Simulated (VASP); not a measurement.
All values below come from PW91 GGA, VASP's PBE PAW potentials (set 64) (plane waves; VASP 6.6.1).

Input for VASP

INCAR:
```
# general
SYSTEM  = TiN
PREC    = Accurate
ENCUT   = 520
LREAL   = .FALSE.
LASPH   = .TRUE.

# electronic loop
EDIFF   = 1E-7
NELM    = 100
ALGO    = Normal
LMAXMIX = 4

# smearing
ISMEAR  = 1
SIGMA   = 0.1

# functional
GGA     = 91

# ions
ISIF    = 2

# output
LWAVE   = .FALSE.
LCHARG  = .FALSE.
```

POSCAR:
```
TiN
1
    0.0000000000     2.1456665906     2.1456665906
    2.1456665906     0.0000000000     2.1456665906
    2.1456665906     2.1456665906     0.0000000000
Ti N
1 1
Direct
  0.0000000000   0.0000000000   0.0000000000
  0.5000000000   0.5000000000   0.5000000000
```

**KPOINTS**
```
Automatic mesh
0
Gamma
15 15 15
0 0 0
```

POTCAR, in this order: Ti_sv N (PBE.64 set). Program: vasp_std.

### Question
What will the output report for the number of irreducible k-points (NKPTS), largest plane-wave count, number of space-group operations, FFT grid (NGX, NGY, NGZ)?

### Answer

```yaml
number of irreducible k-points (NKPTS): 120
largest_plane_wave_count: 544
number_of_space_group_operations: 48
FFT grid (NGX, NGY, NGZ): 24 × 24 × 24
```

The compound is TiN in the rock salt structure. This cell is one point of a volume scan, at 1.03 of the reference volume. The electron count is odd and the run is not spin-polarised, which forces a metal.
